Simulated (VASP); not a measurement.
Computed with PBE GGA, VASP's PBE PAW potentials (set 64) (plane waves; VASP).

VASP ran on this input.

File POSCAR:
```
Ga37N36
1.0
  4.8683178924  -8.4321738171   0.0000000000
  4.8683178924   8.4321738171   0.0000000000
  0.0000000000   0.0000000000  10.5562839808
Ga N
37 36
Direct
  0.2222220000   0.1111110000   0.2500000000
  0.1111110000   0.2222220000   0.0000000000
  0.2252070000   0.1151630000   0.7480360000
  0.1075820000   0.2211740000   0.4992540000
  0.2222220000   0.4444440000   0.2500000000
  0.1111110000   0.5555560000   0.0000000000
  0.2260990000   0.4435850000   0.7485860000
  0.1111110000   0.5555560000   0.5000000000
  0.2222220000   0.7777780000   0.2500000000
  0.1111110000   0.8888890000   0.0000000000
  0.2222220000   0.7777780000   0.7500000000
  0.1111110000   0.8888890000   0.5000000000
  0.5555560000   0.1111110000   0.2500000000
  0.4444440000   0.2222220000   0.0000000000
  0.5555560000   0.1111110000   0.7500000000
  0.4461440000   0.2185300000   0.4976840000
  0.5555560000   0.4444440000   0.2500000000
  0.4444440000   0.5555560000   0.0000000000
  0.5498240000   0.4400290000   0.7534860000
  0.4397140000   0.5552520000   0.4992920000
  0.5555560000   0.7777780000   0.2500000000
  0.4444440000   0.8888890000   0.0000000000
  0.5555560000   0.7777780000   0.7500000000
  0.4444440000   0.8888890000   0.5000000000
  0.8888890000   0.1111110000   0.2500000000
  0.7777780000   0.2222220000   0.0000000000
  0.8888890000   0.1111110000   0.7500000000
  0.7777780000   0.2222220000   0.5000000000
  0.8888890000   0.4444440000   0.2500000000
  0.7777780000   0.5555560000   0.0000000000
  0.8888890000   0.4444440000   0.7500000000
  0.7777780000   0.5555560000   0.5000000000
  0.8888890000   0.7777780000   0.2500000000
  0.7777780000   0.8888890000   0.0000000000
  0.8888890000   0.7777780000   0.7500000000
  0.7777780000   0.8888890000   0.5000000000
  0.3350940000   0.3360530000   0.5994280000
  0.2201580000   0.1095420000   0.4359970000
  0.1111110000   0.2222220000   0.1885000000
  0.2222220000   0.1111110000   0.9385000000
  0.1104420000   0.2161160000   0.6865010000
  0.2230530000   0.4445900000   0.4340300000
  0.1111110000   0.5555560000   0.1885000000
  0.2222220000   0.4444440000   0.9385000000
  0.1111110000   0.5555560000   0.6885000000
  0.2222220000   0.7777780000   0.4385000000
  0.1111110000   0.8888890000   0.1885000000
  0.2222220000   0.7777780000   0.9385000000
  0.1111110000   0.8888890000   0.6885000000
  0.5555560000   0.1111110000   0.4385000000
  0.4444440000   0.2222220000   0.1885000000
  0.5555560000   0.1111110000   0.9385000000
  0.4437440000   0.2167000000   0.6892040000
  0.5519610000   0.4441200000   0.4357410000
  0.4444440000   0.5555560000   0.1885000000
  0.5555560000   0.4444440000   0.9385000000
  0.4470490000   0.5578830000   0.6904340000
  0.5555560000   0.7777780000   0.4385000000
  0.4444440000   0.8888890000   0.1885000000
  0.5555560000   0.7777780000   0.9385000000
  0.4444440000   0.8888890000   0.6885000000
  0.8888890000   0.1111110000   0.4385000000
  0.7777780000   0.2222220000   0.1885000000
  0.8888890000   0.1111110000   0.9385000000
  0.7777780000   0.2222220000   0.6885000000
  0.8888890000   0.4444440000   0.4385000000
  0.7777780000   0.5555560000   0.1885000000
  0.8888890000   0.4444440000   0.9385000000
  0.7777780000   0.5555560000   0.6885000000
  0.8888890000   0.7777780000   0.4385000000
  0.7777780000   0.8888890000   0.1885000000
  0.8888890000   0.7777780000   0.9385000000
  0.7777780000   0.8888890000   0.6885000000
```

**KPOINTS**
```
Regular mesh
0
Gamma
  1 1 1
0 0 0
```

### INCAR
```
ALGO = Fast
EDIFF = 1E-5
EDIFFG = -0.03
ENCUT = 400
GGA = PE
IBRION = 2
ISIF = 2
ISMEAR = 0
ISYM = 0
LASPH = .True.
LCHARG = .False.
LMAXMIX = 4
LREAL = Auto
LWAVE = .True.
NELECT = 292.0
NELM = 100
NELMIN = 4
NSW = 60
PREC = Normal
SIGMA = 0.05
SYSTEM = Ga37N36
```

POTCAR, in this order: Ga N (PBE.64 set). Program: vasp_gam.

The resulting files:

### OSZICAR
```
...
RMM:   7    -0.424629472950E+03    0.11366E-04   -0.71423E-05   327   0.187E-02    0.546E-03
RMM:   8    -0.424629475473E+03   -0.25222E-05   -0.26848E-05   242   0.987E-03
   8 F= -.42462948E+03 E0= -.42462948E+03  d E =-.455465E-01
       N       E                     dE             d eps       ncg     rms          rms(c)
DAV:   1    -0.424634787370E+03   -0.53144E-02   -0.27340E+00   366   0.422E+00    0.352E-01
RMM:   2    -0.424638617553E+03   -0.38302E-02   -0.56247E-02   368   0.527E-01    0.162E-01
RMM:   3    -0.424639078602E+03   -0.46105E-03   -0.98083E-03   405   0.197E-01    0.120E-01
RMM:   4    -0.424638823289E+03    0.25531E-03   -0.16651E-03   368   0.884E-02    0.402E-02
RMM:   5    -0.424638832668E+03   -0.93786E-05   -0.40406E-04   392   0.425E-02    0.272E-02
RMM:   6    -0.424638823077E+03    0.95909E-05   -0.27316E-04   380   0.282E-02    0.165E-02
RMM:   7    -0.424638816873E+03    0.62043E-05   -0.41570E-05   272   0.143E-02
   9 F= -.42463882E+03 E0= -.42463882E+03  d E =-.548879E-01
       N       E                     dE             d eps       ncg     rms          rms(c)
DAV:   1    -0.424656980677E+03   -0.18158E-01   -0.59608E+00   366   0.622E+00    0.510E-01
RMM:   2    -0.424664647869E+03   -0.76672E-02   -0.10547E-01   366   0.719E-01    0.228E-01
RMM:   3    -0.424665341279E+03   -0.69341E-03   -0.16983E-02   393   0.267E-01    0.142E-01
RMM:   4    -0.424664960138E+03    0.38114E-03   -0.26947E-03   369   0.112E-01    0.484E-02
RMM:   5    -0.424664991063E+03   -0.30926E-04   -0.68974E-04   404   0.522E-02    0.233E-02
RMM:   6    -0.424664997859E+03   -0.67961E-05   -0.16560E-04   387   0.246E-02    0.129E-02
RMM:   7    -0.424664997554E+03    0.30482E-06   -0.29309E-05   249   0.119E-02
  10 F= -.42466500E+03 E0= -.42466500E+03  d E =-.261807E-01
       N       E                     dE             d eps       ncg     rms          rms(c)
DAV:   1    -0.424665327003E+03   -0.32914E-03   -0.13156E-01   428   0.923E-01    0.756E-02
RMM:   2    -0.424665502253E+03   -0.17525E-03   -0.23843E-03   366   0.108E-01    0.337E-02
RMM:   3    -0.424665520484E+03   -0.18232E-04   -0.39532E-04   394   0.404E-02    0.214E-02
RMM:   4    -0.424665512762E+03    0.77226E-05   -0.62029E-05   337   0.170E-02
  11 F= -.42466551E+03 E0= -.42466551E+03  d E =-.266959E-01
       N       E                     dE             d eps       ncg     rms          rms(c)
DAV:   1    -0.424673448497E+03   -0.79280E-02   -0.42284E+00   366   0.525E+00    0.400E-01
RMM:   2    -0.424679237742E+03   -0.57892E-02   -0.75930E-02   366   0.583E-01    0.159E-01
RMM:   3    -0.424679896320E+03   -0.65858E-03   -0.12567E-02   393   0.220E-01    0.112E-01
RMM:   4    -0.424679690584E+03    0.20574E-03   -0.19021E-03   371   0.930E-02    0.374E-02
RMM:   5    -0.424679715427E+03   -0.24843E-04   -0.47879E-04   408   0.436E-02    0.188E-02
RMM:   6    -0.424679720123E+03   -0.46960E-05   -0.11036E-04   368   0.202E-02    0.109E-02
RMM:   7    -0.424679719422E+03    0.70110E-06   -0.17691E-05   223   0.945E-03
  12 F= -.42467972E+03 E0= -.42467972E+03  d E =-.142067E-01
       N       E                     dE             d eps       ncg     rms          rms(c)
DAV:   1    -0.424679864401E+03   -0.14428E-03   -0.12338E-01   428   0.897E-01    0.686E-02
RMM:   2    -0.424680035299E+03   -0.17090E-03   -0.22417E-03   366   0.100E-01    0.269E-02
RMM:   3    -0.424680056816E+03   -0.21517E-04   -0.38226E-04   398   0.382E-02    0.193E-02
RMM:   4    -0.424680051375E+03    0.54411E-05   -0.54247E-05   311   0.158E-02
  13 F= -.42468005E+03 E0= -.42468005E+03  d E =-.145386E-01
       N       E                     dE             d eps       ncg     rms          rms(c)
DAV:   1    -0.424682596143E+03   -0.25393E-02   -0.29519E+00   366   0.440E+00    0.314E-01
RMM:   2    -0.424686683971E+03   -0.40878E-02   -0.51862E-02   368   0.491E-01    0.141E-01
RMM:   3    -0.424687070715E+03   -0.38674E-03   -0.79584E-03   397   0.182E-01    0.100E-01
RMM:   4    -0.424686859954E+03    0.21076E-03   -0.13721E-03   370   0.814E-02    0.308E-02
RMM:   5    -0.424686873352E+03   -0.13399E-04   -0.28583E-04   407   0.352E-02    0.183E-02
RMM:   6    -0.424686875774E+03   -0.24216E-05   -0.13640E-04   374   0.208E-02    0.131E-02
RMM:   7    -0.424686871509E+03    0.42648E-05   -0.28287E-05   254   0.113E-02
  14 F= -.42468687E+03 E0= -.42468687E+03  d E =-.682013E-02
       N       E                     dE             d eps       ncg     rms          rms(c)
DAV:   1    -0.424686873974E+03    0.17993E-05   -0.25895E-03   436   0.131E-01    0.939E-03
RMM:   2    -0.424686876748E+03   -0.27731E-05   -0.39115E-05   260   0.138E-02    0.468E-03
RMM:   3    -0.424686876701E+03    0.46777E-07   -0.47779E-06   217   0.506E-03    0.268E-03
RMM:   4    -0.424686876531E+03    0.17019E-06   -0.84001E-07   161   0.225E-03
  15 F= -.42468688E+03 E0= -.42468688E+03  d E =-.682516E-02
       N       E                     dE             d eps       ncg     rms          rms(c)
DAV:   1    -0.424688364150E+03   -0.14874E-02   -0.81316E-01   366   0.229E+00    0.160E-01
RMM:   2    -0.424689431190E+03   -0.10670E-02   -0.14058E-02   367   0.257E-01    0.739E-02
RMM:   3    -0.424689524599E+03   -0.93408E-04   -0.22017E-03   401   0.946E-02    0.508E-02
RMM:   4    -0.424689469535E+03    0.55063E-04   -0.38684E-04   370   0.421E-02    0.146E-02
RMM:   5    -0.424689473151E+03   -0.36155E-05   -0.80928E-05   340   0.181E-02
  16 F= -.42468947E+03 E0= -.42468947E+03  d E =-.259662E-02
       N       E                     dE             d eps       ncg     rms          rms(c)
DAV:   1    -0.424689476937E+03   -0.74015E-05   -0.21720E-03   428   0.120E-01    0.103E-02
RMM:   2    -0.424689481690E+03   -0.47527E-05   -0.55933E-05   292   0.171E-02    0.603E-03
RMM:   3    -0.424689481918E+03   -0.22888E-06   -0.81199E-06   217   0.653E-03    0.404E-03
RMM:   4    -0.424689481828E+03    0.90866E-07   -0.23269E-06   212   0.315E-03
  17 F= -.42468948E+03 E0= -.42468948E+03  d E =-.260530E-02
       N       E                     dE             d eps       ncg     rms          rms(c)
DAV:   1    -0.424690111896E+03   -0.62998E-03   -0.47570E-01   366   0.176E+00    0.116E-01
RMM:   2    -0.424690727409E+03   -0.61551E-03   -0.79695E-03   367   0.193E-01    0.516E-02
RMM:   3    -0.424690804768E+03   -0.77360E-04   -0.13289E-03   404   0.728E-02    0.384E-02
RMM:   4    -0.424690775763E+03    0.29006E-04   -0.20478E-04   371   0.313E-02    0.115E-02
RMM:   5    -0.424690777136E+03   -0.13733E-05   -0.42710E-05   271   0.139E-02
  18 F= -.42469078E+03 E0= -.42469078E+03  d E =-.129531E-02
       N       E                     dE             d eps       ncg     rms          rms(c)
DAV:   1    -0.424690777302E+03   -0.15396E-05   -0.20640E-04   380   0.376E-02    0.415E-03
RMM:   2    -0.424690778189E+03   -0.88686E-06   -0.99991E-06   220   0.768E-03    0.295E-03
RMM:   3    -0.424690778209E+03   -0.19889E-07   -0.13597E-06   192   0.287E-03    0.199E-03
RMM:   4    -0.424690778206E+03    0.30268E-08   -0.58787E-07   137   0.187E-03
  19 F= -.42469078E+03 E0= -.42469078E+03  d E =-.129638E-02
       N       E                     dE             d eps       ncg     rms          rms(c)
DAV:   1    -0.424690864472E+03   -0.86263E-04   -0.25769E-01   366   0.130E+00    0.904E-02
RMM:   2    -0.424691215619E+03   -0.35115E-03   -0.44586E-03   366   0.143E-01    0.389E-02
RMM:   3    -0.424691251781E+03   -0.36162E-04   -0.71518E-04   395   0.540E-02    0.284E-02
RMM:   4    -0.424691235205E+03    0.16577E-04   -0.12109E-04   371   0.236E-02    0.888E-03
RMM:   5    -0.424691236661E+03   -0.14568E-05   -0.25948E-05   238   0.109E-02
  20 F= -.42469124E+03 E0= -.42469124E+03  d E =-.458455E-03
```

OUTCAR:
```
------------------------ aborting loop because EDIFF is reached ----------------------------------------
  FORCE on cell =-STRESS in cart. coord.  units (eV):
  Direction    XX          YY          ZZ          XY          YZ          ZX
  --------------------------------------------------------------------------------------
  Total       31.0205932     31.3613779     30.7791070     -0.0231968     -0.0478124     -0.0097736
  in kB       57.3457373     57.9757236     56.8993177     -0.0428824     -0.0883876     -0.0180677
  external PRESSURE =      57.4069262 kB  Pullay stress =       0.0000000 kB
  volume of cell :      866.68
      direct lattice vectors                 reciprocal lattice vectors
     4.868317892 -8.432173817  0.000000000     0.102704879 -0.059296690  0.000000000
     4.868317892  8.432173817  0.000000000     0.102704879  0.059296690  0.000000000
     0.000000000  0.000000000 10.556283981     0.000000000  0.000000000  0.094730305
  FREE ENERGIE OF THE ION-ELECTRON SYSTEM (eV)
  ---------------------------------------------------
  free  energy   TOTEN  =      -424.6912366613 eV

  energy  without entropy=     -424.6912366613  energy(sigma->0) =     -424.69123666

 reached required accuracy - stopping structural energy minimisation
```
(Selected blocks of OUTCAR.)

### CONTCAR
```
Ga37N36
   1.00000000000000
     4.8683178924000003   -8.4321738171000007    0.0000000000000000
     4.8683178924000003    8.4321738171000007    0.0000000000000000
     0.0000000000000000    0.0000000000000000   10.5562839808000000
  Ga              N
    37    36
Direct
     0.2204040295399178    0.1077777760459772    0.2436704680226458
     0.1086762035332710    0.2208620146659447    0.0019143928216070
     0.2134954563753127    0.0934634755950584    0.7627207761148503
     0.1053605732011309    0.2191799363573089    0.4844270931568830
     0.2204982442027448    0.4458638779501942    0.2437477291559529
     0.1088339007765271    0.5576173622320582    0.0018441374328863
     0.2135813994403463    0.4528780395608745    0.7626161095723453
     0.1098080267668087    0.5564160042462827    0.4978921228480553
     0.2221310817951761    0.7776169785564785    0.2506270460729004
     0.1088608230588184    0.8842672793268482    0.0019105424944305
     0.2223522955917556    0.7775565634746647    0.7494488170338287
     0.1098003081728483    0.8863401763587416    0.4978970426940212
     0.5568102678534217    0.1096696333802229    0.2475018358335604
     0.4455804949365769    0.2207717699475157    0.0020119143154636
     0.5585413459477861    0.1077090796704414    0.7531749831146828
     0.4468727936706118    0.2189052614525923    0.4834329909419779
     0.5585828559446204    0.4459796049371606    0.2436846573726048
     0.4455992411051508    0.5579168597289266    0.0019194129372145
     0.5728789489853648    0.4529116920170728    0.7628093059638084
     0.4469058926503660    0.5610579478216415    0.4840378091759884
     0.5567307277840631    0.7803038736747757    0.2476190097910744
     0.4435817086132525    0.8883670632454183    0.0003066676493416
     0.5586918114426714    0.7838951228821888    0.7532038752197219
     0.4441944716324144    0.8886525066337391    0.5000758906702917
     0.8862544673234054    0.1097521952557767    0.2477167072528800
     0.7781816719513026    0.2229141267122278    0.0003612654574204
     0.8825382850865371    0.1076656749835305    0.7532165064426782
     0.7778632093725216    0.2223032224620337    0.5001314840237948
     0.8887512621567206    0.4443208905016752    0.2505858829821372
     0.7822309763169745    0.5576954263893271    0.0018902441696139
     0.8887358945215850    0.4438918378127857    0.7494821978630588
     0.7794607574551867    0.5562625324305942    0.4979386440046123
     0.8887088710966942    0.7776125369806413    0.2506096138340869
     0.7781504792089968    0.8883174020264520    0.0003900619433844
     0.8886763566028698    0.7775725342306519    0.7494901977122013
     0.7778597959530300    0.8886938191235882    0.5000725334018883
     0.3335922751383366    0.3331293738201982    0.6174673044125764
     0.2175262250926326    0.1020838763276346    0.4293816821157571
     0.1095755868548997    0.2213798818917383    0.1887354067738926
     0.2212017424406890    0.1090446789549324    0.9454586014181667
     0.1061948739110704    0.2194058023120028    0.6939218276417110
     0.2176335276898916    0.4485173712373502    0.4294820968001414
     0.1093093536121584    0.5571475147109614    0.1874589048111749
     0.2212259422527857    0.4452286419098843    0.9454052649612613
     0.1093270205359393    0.5569082845161029    0.6864410792792007
     0.2227851591844651    0.7779053274000879    0.4383094917221335
     0.1092062921828888    0.8852084649744469    0.1874967014922135
     0.2224124017323806    0.7777791402146679    0.9368106331833009
     0.1093004608020176    0.8851383520728393    0.6865030997636020
     0.5578367466669526    0.1086278066689770    0.4357344270044450
     0.4450305131342754    0.2213486906106311    0.1888771151306885
     0.5562317032806513    0.1102701083950354    0.9398406275310205
     0.4466791790739699    0.2196108927877689    0.6938739718925728
     0.5638020385707155    0.4485057464376199    0.4294329657646752
     0.4450004520434402    0.5569245939054954    0.1887765450049515
     0.5573943106948877    0.4452276313098270    0.9455758151124072
     0.4468614478399177    0.5601060680590229    0.6938677395694288
     0.5577262179408025    0.7821082427977166    0.4358634524771762
     0.4431461084993811    0.8881814949960405    0.1873562812214354
     0.5562078941348340    0.7790052833701298    0.9398571953795662
     0.4445813953725802    0.8887191956054205    0.6884133404125579
     0.8843486177118898    0.1087124673657710    0.4359547037701325
     0.7783081167920637    0.2232516659167715    0.1874184150545391
     0.8874661684655618    0.1102295632501389    0.9398925612280237
     0.7775882134260033    0.2216978639080948    0.6884404253848382
     0.8883763104255969    0.4437005376898869    0.4383162599312309
     0.7811053496762886    0.5571585220115042    0.1874937390643396
     0.8887967878708498    0.4441205829003923    0.9368373847180831
     0.7811146143837063    0.5569701811255616    0.6865166584700307
     0.8883724163845069    0.7777563399205620    0.4383387777981485
     0.7782530269939127    0.8882237411264374    0.1874661131737610
     0.8887708163008788    0.7777491339997623    0.9368380360015878
     0.7775987628193826    0.8886738368271687    0.6884383850352681
```

At this cut-off the stress carries a Pulay error, which pulls relaxed volumes low. The cell is charged, with a uniform compensating background. The supercell is sampled at Γ alone, which is coarse: total energies, pressure and levels can be off, energies of defects by several tenths of an eV.

The cell is a supercell with a defect, built from GaN (wurtzite): Ga_i, charge -1. Interstitial Ga is a donor in GaN, so this charge state is not expected to be stable: the added electrons go into levels at or near the conduction band, and the relaxed structure and energy are not those of a bound acceptor state. The run is not spin-polarised, so no state with unpaired spins was tried.
